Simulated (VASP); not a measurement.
Output of a VASP run:

File OUTCAR:
```
 ion  position               nearest neighbor table
   1  0.000  0.000  0.000-   2 2.65   2 2.65   2 2.65   2 2.65   2 2.65   2 2.65
   2  0.500  0.500  0.500-   1 2.65   1 2.65   1 2.65   1 2.65   1 2.65   1 2.65
  LATTYP: Found a face centered cubic cell.
 ALAT       =     5.2970200000
 Subroutine PRICEL returns:
 Original cell was already a primitive cell.
 Subroutine GETGRP returns: Found 48 space group operations
The static configuration has the point symmetry O_h .
The dynamic configuration has the point symmetry O_h .
 Subroutine INISYM returns: Found 48 space group operations
 Subroutine IBZKPT returns following result:
 Found     35 irreducible k-points:

 Following reciprocal coordinates:
            Coordinates               Weight
  0.000000  0.000000  0.000000      1.000000
  0.111111  0.000000  0.000000      8.000000
  0.222222  0.000000  0.000000      8.000000
  0.333333  0.000000  0.000000      8.000000
  0.444444  0.000000  0.000000      8.000000
  0.111111  0.111111  0.000000      6.000000
  0.222222  0.111111  0.000000     24.000000
  0.333333  0.111111  0.000000     24.000000
  0.444444  0.111111  0.000000     24.000000
 -0.444444  0.111111  0.000000     24.000000
 -0.333333  0.111111  0.000000     24.000000
 -0.222222  0.111111  0.000000     24.000000
 -0.111111  0.111111  0.000000     12.000000
  0.222222  0.222222  0.000000      6.000000
  0.333333  0.222222  0.000000     24.000000
  0.444444  0.222222  0.000000     24.000000
 -0.444444  0.222222  0.000000     24.000000
 -0.333333  0.222222  0.000000     24.000000
 -0.222222  0.222222  0.000000     12.000000
  0.333333  0.333333  0.000000      6.000000
  0.444444  0.333333  0.000000     24.000000
 -0.444444  0.333333  0.000000     24.000000
 -0.333333  0.333333  0.000000     12.000000
  0.444444  0.444444  0.000000      6.000000
 -0.444444  0.444444  0.000000     12.000000
  0.333333  0.222222  0.111111     24.000000
  0.444444  0.222222  0.111111     48.000000
 -0.444444  0.222222  0.111111     48.000000
  0.444444  0.333333  0.111111     24.000000
 -0.444444  0.333333  0.111111     48.000000
 -0.333333  0.333333  0.111111     48.000000
 -0.222222  0.333333  0.111111     24.000000
 -0.444444  0.444444  0.111111     24.000000
 -0.333333  0.444444  0.111111     24.000000
 -0.333333  0.444444  0.222222     24.000000
   k-points           NKPTS =     35   k-points in BZ     NKDIM =     35   number of bands    NBANDS=      8
   number of dos      NEDOS =    301   number of ions     NIONS =      2
   total plane-waves  NPLWV =  13824
   dimension x,y,z NGX =    24 NGY =   24 NGZ =   24
   dimension x,y,z NGXF=    48 NGYF=   48 NGZF=   48
   ions per type =               1   1
   PREC   = accura    normal or accurate (medium, high low for compatibility)
   ISTART =      0    job   : 0-new  1-cont  2-samecut
   ICHARG =      2    charge: 1-file 2-atom 10-const
   ISPIN  =      1    spin polarized calculation?
   LNONCOLLINEAR =      F non collinear calculations
   LSORBIT =      F    spin-orbit coupling
   INIWAV =      1    electr: 0-lowe 1-rand  2-diag
   ENCUT  =  300.0 eV  22.05 Ry    4.70 a.u.   5.29  5.29  5.29*2*pi/ulx,y,z
   NELM   =    100;   NELMIN=  2; NELMDL= -5     # of ELM steps
   EDIFF  = 0.1E-05   stopping-criterion for ELM
   LREAL  =      F    real-space projection
   NLSPLINE    = F    spline interpolate recip. space projectors
   LMAXMIX     =    4 max onsite mixed and CHGCAR
   VOSKOWN=      0    Vosko Wilk Nusair interpolation
   EDIFFG = 0.1E-04   stopping-criterion for IOM
   NSW    =      0    number of steps for IOM
   NBLOCK =      1;   KBLOCK =      1    inner block; outer block
   IBRION =     -1    ionic relax: 0-MD 1-quasi-New 2-CG
   NFREE  =      0    steps in history (QN), initial steepest desc. (CG)
   ISIF   =      2    stress and relaxation
   ISYM   =      2    0-nonsym 1-usesym 2-fastsym
   TEIN   =    0.0    initial temperature
   TEBEG  =    0.0;   TEEND  =   0.0 temperature during run
...
```

### OSZICAR
```
       N       E                     dE             d eps       ncg     rms          rms(c)
DAV:   1     0.154483285909E+02    0.15448E+02   -0.27503E+03   608   0.506E+02
DAV:   2    -0.707100056751E+01   -0.22519E+02   -0.21151E+02   752   0.871E+01
DAV:   3    -0.764293920675E+01   -0.57194E+00   -0.57194E+00   688   0.185E+01
DAV:   4    -0.764428259425E+01   -0.13434E-02   -0.13434E-02   864   0.100E+00
DAV:   5    -0.764428406178E+01   -0.14675E-05   -0.14675E-05   736   0.218E-02    0.318E+00
DAV:   6    -0.741478403958E+01    0.22950E+00   -0.45364E-01   592   0.328E+00    0.209E+00
DAV:   7    -0.737480222864E+01    0.39982E-01   -0.21732E-01   712   0.241E+00    0.992E-01
DAV:   8    -0.737484354706E+01   -0.41318E-04   -0.74559E-03   632   0.624E-01    0.204E-01
DAV:   9    -0.737482866059E+01    0.14886E-04   -0.85742E-05   792   0.731E-02    0.115E-01
DAV:  10    -0.737484826631E+01   -0.19606E-04   -0.10015E-04   704   0.599E-02    0.284E-02
DAV:  11    -0.737484379272E+01    0.44736E-05   -0.17729E-05   664   0.208E-02    0.952E-03
DAV:  12    -0.737484386034E+01   -0.67619E-07   -0.17816E-06   480   0.787E-03
   1 F= -.73748439E+01 E0= -.73748439E+01  d E =-.274823E-63
```

OUTCAR:
```
------------------------ aborting loop because EDIFF is reached ----------------------------------------
  FORCE on cell =-STRESS in cart. coord.  units (eV):
  Direction    XX          YY          ZZ          XY          YZ          ZX
  --------------------------------------------------------------------------------------
  Total        2.0749571      2.0749571      2.0749571      0.0000000     -0.0000000      0.0000000
  in kB       89.4715305     89.4715305     89.4715305      0.0000000     -0.0000000      0.0000000
  external PRESSURE =      89.4715305 kB  Pullay stress =       0.0000000 kB
  volume of cell :       37.16
      direct lattice vectors                 reciprocal lattice vectors
     0.000000000  2.648510000  2.648510000    -0.188785393  0.188785393  0.188785393
     2.648510000  0.000000000  2.648510000     0.188785393 -0.188785393  0.188785393
     2.648510000  2.648510000  0.000000000     0.188785393  0.188785393 -0.188785393
 POSITION                                       TOTAL-FORCE (eV/Angst)
 -----------------------------------------------------------------------------------
      0.00000      0.00000      0.00000         0.000000      0.000000      0.000000
      2.64851      2.64851      2.64851        -0.000000     -0.000000     -0.000000
 -----------------------------------------------------------------------------------
    total drift:                               -0.000000     -0.000000      0.000000
  FREE ENERGIE OF THE ION-ELECTRON SYSTEM (eV)
  ---------------------------------------------------
  free  energy   TOTEN  =        -7.3748438603 eV

  energy  without entropy=       -7.3748438603  energy(sigma->0) =       -7.37484386
```
(Selected blocks of OUTCAR.)

File POSCAR:
```
MgSe
1
    0.0000000000     2.6485100000     2.6485100000
    2.6485100000     0.0000000000     2.6485100000
    2.6485100000     2.6485100000     0.0000000000
Mg Se
1 1
Direct
  0.0000000000   0.0000000000   0.0000000000
  0.5000000000   0.5000000000   0.5000000000
```

Problem. Write an INCAR and KPOINTS that could have produced this output.

Solution. This is not unique; one that fits is the input of the run itself, PBE GGA, plane waves, VASP's PBE PAW potentials (set 64).

**KPOINTS**
```
Regular mesh
0
G
9 9 9
0 0 0
```

**INCAR**
```
SYSTEM = MgSe
PREC = Accurate; ENCUT = 300; LREAL = F
LASPH = T
EDIFF = 1E-6; NELM = 100; ALGO = Normal
LMAXMIX = 4
ISMEAR = 0; SIGMA = 0.01
GGA = PE
ISIF = 2
LWAVE = F; LCHARG = F
```

POTCAR, in this order: Mg Se (PBE.64 set). Program: vasp_std.

The structure comes from a computed database's MgSe entry; how it stands against other phases isn't given here. The cell was not relaxed at this level, and its volume differs by -5.9 % from the start's.
